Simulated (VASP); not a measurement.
Output of a VASP run:

**OSZICAR**
```
       N       E                     dE             d eps       ncg     rms          rms(c)
DAV:   1    -0.861480348555E+02   -0.86148E+02   -0.18097E-05  1320   0.745E-02    0.575E-03
DAV:   2    -0.861480354268E+02   -0.57126E-06   -0.13209E-05  1224   0.172E-02    0.656E-03
DAV:   3    -0.861480355011E+02   -0.74349E-07   -0.71581E-07   816   0.379E-03    0.624E-03
DAV:   4    -0.861480351248E+02    0.37638E-06   -0.29443E-07   752   0.629E-03
   1 F= -.86148035E+02 E0= -.86148035E+02  d E =-.229210E-20
```

OUTCAR:
```
------------------------ aborting loop because EDIFF is reached ----------------------------------------
  FORCE on cell =-STRESS in cart. coord.  units (eV):
  Direction    XX          YY          ZZ          XY          YZ          ZX
  --------------------------------------------------------------------------------------
  Total       -5.6726156     -5.6726139     -3.0865250      0.0000008      0.0000000      0.0000000
  in kB      -22.1435868    -22.1435805    -12.0485399      0.0000033      0.0000000      0.0000000
  external PRESSURE =     -18.7785691 kB  Pullay stress =       0.0000000 kB
  volume of cell :      410.44
      direct lattice vectors                 reciprocal lattice vectors
     3.903561990  0.000000000  0.000000000     0.256176283  0.147903505  0.000000000
    -1.951781501  3.380583366  0.000000000     0.000000000  0.295806934  0.000000000
     0.000000000  0.000000000 31.102352161     0.000000000  0.000000000  0.032151909
 POSITION                                       TOTAL-FORCE (eV/Angst)
 -----------------------------------------------------------------------------------
      0.00000      0.00000      8.37118         0.000000      0.000000      0.007764
      1.95178      1.12686     11.55649         0.000000      0.000000     -0.004791
     -0.00000      2.25372      9.98510        -0.000000      0.000000      0.008244
     -0.00000      2.25372     14.75267        -0.000000     -0.000000     -0.004799
      0.00000      0.00000     13.15888         0.000000      0.000000     -0.012074
      0.00000      0.00000     17.94347         0.000000     -0.000000      0.012074
      1.95178      1.12686     16.34968        -0.000000      0.000000      0.004799
      1.95178      1.12686     21.11725         0.000000      0.000000     -0.008244
     -0.00000      2.25372     19.54586         0.000000      0.000000      0.004791
      0.00000      0.00000     22.73117         0.000000     -0.000000     -0.007764
      1.95178      1.12686      9.18544        -0.000000     -0.000000     -0.019106
     -0.00000      2.25372     12.35966         0.000000     -0.000000      0.002365
      0.00000      0.00000     15.55118         0.000000      0.000000      0.000000
      1.95178      1.12686     18.74269        -0.000000      0.000000     -0.002365
     -0.00000      2.25372     21.91691        -0.000000      0.000000      0.019106
 -----------------------------------------------------------------------------------
    total drift:                                0.000000      0.000000      0.000000
  FREE ENERGIE OF THE ION-ELECTRON SYSTEM (eV)
  ---------------------------------------------------
  free  energy   TOTEN  =       -86.1480351248 eV

  energy  without entropy=      -86.1480351248  energy(sigma->0) =      -86.14803512

 total charge

# of ion       s       p       d       tot
------------------------------------------
    1        1.745   4.363   0.000   6.108
    2        1.747   4.388   0.000   6.135
    3        1.747   4.388   0.000   6.135
    4        1.747   4.388   0.000   6.135
    5        1.747   4.388   0.000   6.135
    6        1.747   4.388   0.000   6.135
    7        1.747   4.388   0.000   6.135
    8        1.747   4.388   0.000   6.135
    9        1.747   4.388   0.000   6.135
   10        1.745   4.363   0.000   6.108
   11        2.016   5.858   0.192   8.067
   12        2.019   5.865   0.203   8.086
   13        2.019   5.865   0.202   8.085
   14        2.019   5.865   0.203   8.086
   15        2.016   5.858   0.192   8.067
--------------------------------------------------
tot         27.553  73.143   0.991 101.687
```
(Selected blocks of OUTCAR.)

### POSCAR
```
CaF2(111) slab
1
    3.9035619899     0.0000000000     0.0000000000
   -1.9517815005     3.3805833662     0.0000000000
    0.0000000000     0.0000000000    31.1023521606
F Ca
10 5
Direct
  0.0000000000   0.0000000000   0.2691495521
  0.6666670000   0.3333330000   0.3715631923
  0.3333330000   0.6666670000   0.3210401125
  0.3333330000   0.6666670000   0.4743264427
  0.0000000000   0.0000000000   0.4230830374
  0.0000000000   0.0000000000   0.5769169626
  0.6666670000   0.3333330000   0.5256735573
  0.6666670000   0.3333330000   0.6789598875
  0.3333330000   0.6666670000   0.6284368077
  0.0000000000   0.0000000000   0.7308504479
  0.6666670000   0.3333330000   0.2953293518
  0.3333330000   0.6666670000   0.3973867102
  0.0000000000   0.0000000000   0.5000000000
  0.6666670000   0.3333330000   0.6026132898
  0.3333330000   0.6666670000   0.7046706482
```

Problem. Write an INCAR and KPOINTS that could have produced this output.

Solution. One answer among several that fit: the input of the run itself, PBE GGA, plane waves, VASP's PBE PAW potentials (set 64).

### KPOINTS
```
Automatic mesh
0
Gamma
6 6 1
0 0 0
```

**INCAR**
```
SYSTEM = CaF2(111) slab
PREC = Normal
ENCUT = 450
EDIFF = 1E-6
NELM = 100
ALGO = Normal
LREAL = .FALSE.
LASPH = .TRUE.
ISMEAR = 0
SIGMA = 0.05
GGA = PE
LWAVE = .FALSE.
LCHARG = .FALSE.
NELMIN = 4
LDIPOL = .TRUE.
IDIPOL = 3
DIPOL = 0.5 0.5 0.5
LVHAR = .TRUE.
LORBIT = 11
```

POTCAR, in this order: F Ca_sv (PBE.64 set). Program: vasp_std. Read from the step before: WAVECAR.

At this cut-off the stress carries a Pulay error, which pulls relaxed volumes low.

The cell is a thin slab with vacuum, built from CaF2 (fluorite): (111) face.
